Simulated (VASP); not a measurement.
# BiPd3 (Pm-3m) in VASP: notebook

The runs below take BiPd3 through relaxation of cell and atoms, single point, with PBEsol.

All numbers are computed with VASP 6.6.1; they aren't measurements. Logs are shortened: lines on timing, memory, paths and dates and some standing lists are left out, and cuts for length are marked.

## Step 1: The cell of the first run

The structure is cubic, space group Pm-3m (No. 221). The conventional cell has a = 4.110 Å, b = 4.110 Å, c = 4.110 Å, α = 90.00°, β = 90.00°, γ = 90.00°. Within 3.8 Å of Bi (site symmetry m-3m) lie 12 Pd at 2.91 Å. Within 3.8 Å of Pd (site symmetry 4/mmm) lie 4 Bi at 2.91 Å and 8 Pd at 2.91 Å.

## Step 2: Relaxation of cell and atoms, PBEsol

Contents of INCAR:

```
ALGO = Normal ; EDIFF = 1E-7
EDIFFG = -0.02 ; ENCUT = 500
GGA = PS ; GGA_COMPAT = F
IBRION = 2 ; ISIF = 3
ISMEAR = -1 ; LASPH = T
LCHARG = F ; LREAL = F
LWAVE = F ; NELM = 120
NELMIN = 4 ; NSW = 80
PREC = Accurate ; SIGMA = 0.05
```

Contents of KPOINTS:

```
k-points
0
Gamma
  5 5 5
```

Contents of POSCAR:

```
BiPd3
1.0
    4.1100000000      0.0000000000      0.0000000000
    0.0000000000      4.1100000000      0.0000000000
    0.0000000000      0.0000000000      4.1100000000
Bi Pd
1 3
Direct
    0.0000000000      0.0000000000      0.0000000000
    0.0000000000      0.5000000000      0.5000000000
    0.5000000000      0.0000000000      0.5000000000
    0.5000000000      0.5000000000      0.0000000000
```

Potentials or basis: VASP PAW PBE potentials, release 64 (Bi_d, Pd).

The run is started by

```console
cat potpaw_PBE.64/Bi_d/POTCAR potpaw_PBE.64/Pd/POTCAR > POTCAR
mpirun -np 1 vasp_std > vasp.out
```

OUTCAR:

```text
EDIFF = 1E-7
   EDIFFG = -0.02
   ENCUT = 500
   GGA = PS
   IBRION = 2
   ISIF = 3
   ISMEAR = -1
   LASPH = T
   LREAL = F
   NELM = 120
   NELMIN = 4
   NSW = 80
   PREC = Accurate

 ion  position               nearest neighbor table
   1  0.000  0.000  0.000-   2 2.91   3 2.91   4 2.91   2 2.91   3 2.91   2 2.91   4 2.91   2 2.91
                             3 2.91   4 2.91   3 2.91   4 2.91
   2  0.000  0.500  0.500-   1 2.91   3 2.91   4 2.91   1 2.91   4 2.91   1 2.91   3 2.91   1 2.91
                             3 2.91   4 2.91   4 2.91   3 2.91
   3  0.500  0.000  0.500-   1 2.91   2 2.91   4 2.91   1 2.91   4 2.91   2 2.91   4 2.91   4 2.91
                             1 2.91   2 2.91   1 2.91   2 2.91
   4  0.500  0.500  0.000-   1 2.91   2 2.91   3 2.91   2 2.91   3 2.91   1 2.91   3 2.91   3 2.91
                             1 2.91   2 2.91   2 2.91   1 2.91

  LATTYP: Found a simple cubic cell.
 ALAT       =     4.1100000000

  Lattice vectors:

 A1 = (   4.1100000000,   0.0000000000,   0.0000000000)
 A2 = (   0.0000000000,   4.1100000000,   0.0000000000)
 A3 = (   0.0000000000,   0.0000000000,   4.1100000000)

Analysis of symmetry for initial positions (statically):
=====================================================================
 Subroutine PRICEL returns:
 Original cell was already a primitive cell.

 Routine SETGRP: Setting up the symmetry group for a
 simple cubic supercell.

 Subroutine GETGRP returns: Found 48 space group operations
 (whereof 48 operations were pure point group operations)
 out of a pool of 48 trial point group operations.

The static configuration has the point symmetry O_h .

Analysis of symmetry for dynamics (positions and initial velocities):
=====================================================================
 Subroutine PRICEL returns:
 Original cell was already a primitive cell.

 Routine SETGRP: Setting up the symmetry group for a
 simple cubic supercell.

 Subroutine GETGRP returns: Found 48 space group operations
 (whereof 48 operations were pure point group operations)
 out of a pool of 48 trial point group operations.

The dynamic configuration has the point symmetry O_h .

 Subroutine INISYM returns: Found 48 space group operations
 (whereof 48 operations are pure point group operations),
 and found     1 'primitive' translations

----------------------------------------------------------------------------------------

                                     Primitive cell

  volume of cell :      69.4265

  direct lattice vectors                    reciprocal lattice vectors
     4.110000000  0.000000000  0.000000000     0.243309002  0.000000000  0.000000000
[... 69 lines left out ...]
   ISPIN  =      1    spin polarized calculation?
   LNONCOLLINEAR =      F non collinear calculations
   LSORBIT =      F    spin-orbit coupling
   LASPH  =      T    aspherical Exc in radial PAW
   ENCUT  =  500.0 eV  36.75 Ry    6.06 a.u.   7.49  7.49  7.49*2*pi/ulx,y,z
   NELM   =    120;   NELMIN=  4; NELMDL= -5     # of ELM steps
   EDIFF  = 0.1E-06   stopping-criterion for ELM
   LREAL  =      F    real-space projection
   EDIFFG = -.2E-01   stopping-criterion for IOM
   NSW    =     80    number of steps for IOM
   IBRION =      2    ionic relax: 0-MD 1-quasi-New 2-CG
   NFREE  =      1    steps in history (QN), initial steepest desc. (CG)
   ISIF   =      3    stress and relaxation
   ISYM   =      2    0-nonsym 1-usesym 2-fastsym
   POTIM  = 0.5000    time-step for ionic-motion
   TEBEG  =    0.0;   TEEND  =   0.0 temperature during run
   PSTRESS=    0.0 pullay stress
   NELECT =      45.0000    total number of electrons
   NUPDOWN=      -1.0000    fix difference up-down
   EMIN   =  10.00;   EMAX   =-10.00  energy-range for DOS
   EFERMI =   0.00;   METHOD = LEGACY
   ISMEAR =    -1;   SIGMA  =   0.05  broadening in eV -4-tet -1-fermi 0-gaus
   EFERMI_NEDOS =   21; number of points for ismear=-14 and -15
   IALGO  =     38    algorithm
   IMIX   =      4    mixing-type and parameters
     AMIX     =   0.40;   BMIX     =  1.00
     AMIX_MAG =   1.60;   BMIX_MAG =  1.00
  volume/ion in A,a.u.               =      17.36       117.13
  Fermi-wavevector in a.u.,A,eV,Ry     =   1.416785  2.677335 27.310686  2.007279
  Thomas-Fermi vector in A             =   2.538083
   LORBIT       =      0    0 simple, 1 ext, 2 COOP (PROOUT), +10 PAW based schemes
   GGA     = PS    functional components
   LHFCALC =     F    Hartree Fock is set to
   AEXX    =    0.0000 exact exchange contribution
   IVDW    =     0    specifies the selected vdW correction
   LEPSILON=     F    determine dielectric tensor
   LRPA    =     F    only Hartree local field effects (RPA)
 conjugate gradient relaxation of ions
 non-spin polarized calculation
  energy-cutoff  :      500.00
  volume of cell :       69.43
 maximum number of plane-waves:      1791
 NGX is ok and might be reduce to    30
   NGX = 15   NGY = 15   NGZ = 15

--------------------------------------- Ionic step        1  -------------------------------------------

 number of electron      45.0000022 magnetization

 Free energy of the ion-electron system (eV)
  ---------------------------------------------------
  ext. energy  EPLUGINS =         0.00000000
  ---------------------------------------------------
  free energy    TOTEN  =       -23.10312633 eV

  energy without entropy =      -23.07951821  energy(sigma->0) =      -23.09132227

------------------------ aborting loop because EDIFF is reached ----------------------------------------

  FORCE on cell =-STRESS in cart. coord.  units (eV):
  Direction    XX          YY          ZZ          XY          YZ          ZX
  --------------------------------------------------------------------------------------
  -------------------------------------------------------------------------------------
  Total       -1.9083948     -1.9083948     -1.9083948      0.0000000      0.0000000      0.0000000
  in kB      -44.0406124    -44.0406124    -44.0406124      0.0000000      0.0000000      0.0000000
  external PRESSURE =     -44.0406124 kB  Pullay stress =       0.0000000 kB
[... 63 lines left out ...]
--------------------------------------- Ionic step        3  -------------------------------------------

 number of electron      44.9999998 magnetization

 Free energy of the ion-electron system (eV)
  ---------------------------------------------------
  ext. energy  EPLUGINS =         0.00000000
  ---------------------------------------------------
  free energy    TOTEN  =       -23.13375700 eV

  energy without entropy =      -23.11184245  energy(sigma->0) =      -23.12279972

 E-fermi :  10.8696     XC(G=0): -12.8758

 val. band max:       10.7163680690   @ k =   0.2000   0.2000   0.0000
 cond. band min:      10.8904829122   @ k =   0.4000   0.4000   0.4000
 fundamental gap:      0.1741148431
 Fermi energy:        10.8696217065

 k-point     1 :       0.0000    0.0000    0.0000
  band No.  band energies     occupation
      1     -12.5443      2.00000
      2     -12.5443      2.00000
      3     -12.5212      2.00000
      4     -12.5212      2.00000
      5     -12.5212      2.00000
      6      -2.4383      2.00000
[... 320 lines left out ...]
  FREE ENERGIE OF THE ION-ELECTRON SYSTEM (eV)
  ---------------------------------------------------
  free  energy   TOTEN  =       -23.1337569987 eV

  energy  without entropy=      -23.1118424495  energy(sigma->0) =      -23.12279972

 reached required accuracy - stopping structural energy minimisation
```

CONTCAR:

```text
BiPd3
   1.00000000000000
     4.0674639006329230    0.0000000000000000    0.0000000000000000
     0.0000000000000000    4.0674639006329230    0.0000000000000000
    -0.0000000000000000    0.0000000000000000    4.0674639006329230
  Bi              Pd
     1     3
Direct
     0.0000000000000000    0.0000000000000000    0.0000000000000000
     0.0000000000000000    0.5000000000000000    0.5000000000000000
     0.5000000000000000    0.0000000000000000    0.5000000000000000
     0.5000000000000000    0.5000000000000000    0.0000000000000000

  0.00000000E+00  0.00000000E+00  0.00000000E+00
  0.00000000E+00  0.00000000E+00  0.00000000E+00
  0.00000000E+00  0.00000000E+00  0.00000000E+00
  0.00000000E+00  0.00000000E+00  0.00000000E+00
```

Wall time 45 s (1 thread of Intel Xeon 8481C, shared host); peak memory 0.18 GiB.

Results:

```yaml
Free_energy: -23.1338 eV
Relaxed_volume: 16.82 Å³/atom
Relaxed_cell: a = 4.067 Å, b = 4.067 Å, c = 4.067 Å, α = 90.00°, β = 90.00°, γ = 90.00°
Space_group_after_relaxing_to_0.1_Å: Pm-3m (No. 221)
Energy_gained_by_relaxing: 7.7 meV/atom
Ionic_steps: 3
Pressure_after_relaxing: 0.0 GPa
Band_gap_on_the_k_mesh: zero (an odd number of electrons rules out a gap without spin polarisation)
```

The path:
| step | energy change (eV) | largest force (eV/Å) | pressure (GPa) | volume (Å³) |
| --- | --- | --- | --- | --- |
| 1 | 0.0000 | 0.0000 | -4.40 | 69.43 |
| 2 | 0.0190 | 0.0000 | 6.56 | 64.74 |
| 3 | -0.0306 | 0.0000 | -0.04 | 67.29 |

Final structure:
```
CELL_PARAMETERS angstrom
4.06746 0.00000 0.00000
0.00000 4.06746 0.00000
0.00000 0.00000 4.06746
ATOMIC_POSITIONS crystal
Bi 0.00000 0.00000 0.00000
Pd 0.00000 0.50000 0.50000
Pd 0.50000 0.00000 0.50000
Pd 0.50000 0.50000 0.00000
```

Levels at points of the mesh, in eV from the Fermi level:
| k point | band 20 | band 21 | band 22 | band 23 | band 24 | band 25 |
| --- | --- | --- | --- | --- | --- | --- |
| (0.00, 0.00, 0.00) | -1.50 | -1.07 | -0.61 | -0.61 | -0.61 | 0.44 |

Caveat: the PAW data sets were made with another functional, which shifts forces and pressure a little; spin-orbit coupling is left out, which moves the levels of the heavy elements.

## Step 3: Relaxation of cell and atoms, PBEsol

This run uses another cell than the first one, of 22.63 Å³/atom.

Contents of INCAR:

```
SYSTEM = BiPd3
  PREC = Accurate
  ENCUT = 500
  EDIFF = 1E-7
  ISMEAR = -1
  SIGMA = 0.05
  LREAL = .False.
  LASPH = .True.
  NELM = 120
  ALGO = Normal
  ISIF = 3
  LWAVE = .False.
  LCHARG = .False.
  GGA = PS
  IBRION = 2
  NSW = 80
  EDIFFG = -0.02
  GGA_COMPAT = .False.
  NELMIN = 4
```

Contents of KPOINTS:

```
Automatic mesh
0
Gamma
  5 5 5
  0 0 0
```

Contents of POSCAR:

```
BiPd3
1.0
    4.4900000000      0.0000000000      0.0000000000
    0.0000000000      4.4900000000      0.0000000000
    0.0000000000      0.0000000000      4.4900000000
Bi Pd
1 3
Direct
    0.0000000000      0.0000000000      0.0000000000
    0.5000000000      0.0000000000      0.0000000000
    0.0000000000      0.0000000000      0.5000000000
    0.0000000000      0.5000000000      0.0000000000
```

Potentials or basis: VASP PAW PBE potentials, release 64 (Bi_d, Pd).

The run is started by

```console
cat potpaw_PBE.64/Bi_d/POTCAR potpaw_PBE.64/Pd/POTCAR > POTCAR
mpirun -np 1 vasp_std > vasp.out
```

Run time: 3.1 min. Hardware: 1 thread of Intel Xeon (Emerald Rapids), shared host; peak memory 0.22 GiB.

The run converged. Its results:

```
Free energy                           : -17.3648 eV
Relaxed volume                        : 32.89 Å³/atom
Relaxed cell                          : a = 5.086 Å, b = 5.086 Å, c = 5.086 Å, α = 90.00°, β = 90.00°, γ = 90.00°
Space group after relaxing (to 0.1 Å) : Pm-3m (No. 221)
Energy gained by relaxing             : 1106.2 meV/atom
Ionic steps                           : 5
Pressure after relaxing               : 0.0 GPa
Band gap on the k mesh                : zero (an odd number of electrons rules out a gap without spin polarisation)
```

Step by step:
```
step  energy change (eV)  largest force (eV/Å)  pressure (GPa)  volume (Å³)
   1              0.0000                0.0000           49.60        90.52
   2             -1.3169                0.0000           -6.61       216.82
   3             -4.4020                0.0000           -1.60       136.03
   4             -4.4197                0.0000           -0.77       133.65
   5             -4.4247                0.0000            0.03       131.56
```

Final structure:
```xyz
4
Lattice="5.0860 0.0000 0.0000 0.0000 5.0860 0.0000 0.0000 0.0000 5.0860" Properties=species:S:1:pos:R:3 pbc="T T T"
Bi    0.0000    0.0000    0.0000
Pd    2.5430    0.0000    0.0000
Pd    0.0000    0.0000    2.5430
Pd    0.0000    2.5430    0.0000
```

Levels at points of the mesh, in eV from the Fermi level:
```
           k point  band 20  band 21  band 22  band 23  band 24  band 25
(0.00, 0.00, 0.00)    -1.22    -1.06    -1.06    -1.06    -0.65     2.79
```

Caveat: the volume moved by over 15 % at a fixed basis, so the end points are rough; the PAW data sets were made with another functional, which shifts forces and pressure a little; spin-orbit coupling is left out, which moves the levels of the heavy elements.

## Step 4: Single point, PBEsol

This run uses another cell than the first one, of 32.97 Å³/atom.

Contents of INCAR:

```
  ALGO = Normal
  EDIFF = 1E-6
  ENCUT = 500
  GGA = PS
  GGA_COMPAT = False
  ISIF = 2
  ISMEAR = -1
  LASPH = True
  LCHARG = False
  LREAL = False
  LWAVE = False
  NBANDS = 30
  NELM = 120
  PREC = Accurate
  SIGMA = 0.05
```

Contents of KPOINTS:

```
k-points
0
Gamma
  5 5 5
```

Contents of POSCAR:

```
BiPd3
1.0
    5.0903178060      0.0000000000      0.0000000000
    0.0000000000      5.0903178060      0.0000000000
    0.0000000000      0.0000000000      5.0903178060
Bi Pd
1 3
Direct
    0.0000000000      0.0000000000      0.0000000000
    0.5000000000      0.0000000000      0.0000000000
    0.0000000000      0.0000000000      0.5000000000
    0.0000000000      0.5000000000      0.0000000000
```

The run is started by

```console
cat potpaw_PBE.64/Bi_d/POTCAR potpaw_PBE.64/Pd/POTCAR > POTCAR
mpirun -np 1 vasp_std > vasp.out
```

Run time: 38 s. Hardware: 1 thread of Intel Xeon 8481C, shared host; peak memory 0.25 GiB.

Results (log left out):

```yaml
Free_energy: -17.3889 eV
Pressure: 0.2 GPa
Band_gap_on_the_k_mesh: zero (an odd number of electrons rules out a gap without spin polarisation)
```

Levels at points of the mesh, in eV from the Fermi level:
```
           k point  band 19  band 20  band 21  band 22  band 23  band 24  band 25  band 26
(0.00, 0.00, 0.00)    -1.22    -1.22    -1.06    -1.06    -1.06    -0.65     2.78     3.51
```

Caveat: the PAW data sets were made with another functional, which shifts forces and pressure a little; spin-orbit coupling is left out, which moves the levels of the heavy elements.

## Step 5: Single point, PBEsol

This run uses another cell than the first one, of 16.81 Å³/atom.

Contents of INCAR:

```
SYSTEM = BiPd3
PREC = Accurate ; ENCUT = 500
EDIFF = 1E-6 ; ISMEAR = -1
SIGMA = 0.05 ; LREAL = .FALSE.
LASPH = .TRUE. ; NELM = 120
ALGO = Normal ; ISIF = 2
LWAVE = .FALSE. ; LCHARG = .FALSE.
GGA = PS ; NBANDS = 30
GGA_COMPAT = .FALSE.
```

Contents of KPOINTS:

```
Automatic mesh
0
G
  5 5 5
  0 0 0
```

Contents of POSCAR:

```
BiPd3
1.0
    4.0663255707      0.0000000000      0.0000000000
    0.0000000000      4.0663255707      0.0000000000
    0.0000000000      0.0000000000      4.0663255707
Bi Pd
1 3
Direct
    0.0000000000      0.0000000000      0.0000000000
    0.0000000000      0.5000000000      0.5000000000
    0.5000000000      0.0000000000      0.5000000000
    0.5000000000      0.5000000000      0.0000000000
```

The run is started by

```console
cat potpaw_PBE.64/Bi_d/POTCAR potpaw_PBE.64/Pd/POTCAR > POTCAR
mpirun -np 1 vasp_std > vasp.out
```

Wall time 15 s (1 thread of Intel Xeon 8481C, shared host); peak memory 0.17 GiB.

It converged, with:

```yaml
Free_energy: -23.1326 eV
Pressure: 0.1 GPa
Band_gap_on_the_k_mesh: zero (an odd number of electrons rules out a gap without spin polarisation)
```

Levels at points of the mesh, in eV from the Fermi level:
```csv
k point,band 18,band 19,band 20,band 21,band 22,band 23,band 24,band 25,band 26,band 27
"(0.00, 0.00, 0.00)",-1.81,-1.50,-1.50,-1.07,-0.61,-0.61,-0.61,0.44,6.37,6.37
```

Caveat: the PAW data sets were made with another functional, which shifts forces and pressure a little; spin-orbit coupling is left out, which moves the levels of the heavy elements.

## Step 6: Overview

```tsv
task	cell	gap on the mesh (eV)	pressure (GPa)	relaxed volume (Å³/atom)
relaxation of cell and atoms	relaxed from a = 4.110 Å, 4 atoms, atomic positions A	none	0.0	16.82
relaxation of cell and atoms	relaxed from a = 4.490 Å, 4 atoms, atomic positions B	none	0.0	32.89
single point	a = 5.090 Å, 4 atoms, atomic positions B	none	0.2	-
single point	a = 4.066 Å, 4 atoms, atomic positions A	none	0.1	-
```

Alike in all rows: level PBEsol; potentials or basis VASP PAW PBE potentials, release 64 (Bi_d, Pd); no spin polarisation; k mesh 5 × 5 × 5; cutoff (eV) 500; smearing fermi-dirac 0.05 eV.

Caveats: the PAW data sets were made with another functional, which shifts forces and pressure a little; spin-orbit coupling is left out, which moves the levels of the heavy elements; the volume moved by over 15 % at a fixed basis, so the end points are rough (at least some runs).

Absolute energies hang on the potentials; compare differences alone.

The gap in the log of VASP goes by the Fermi energy; the results here count the filled bands.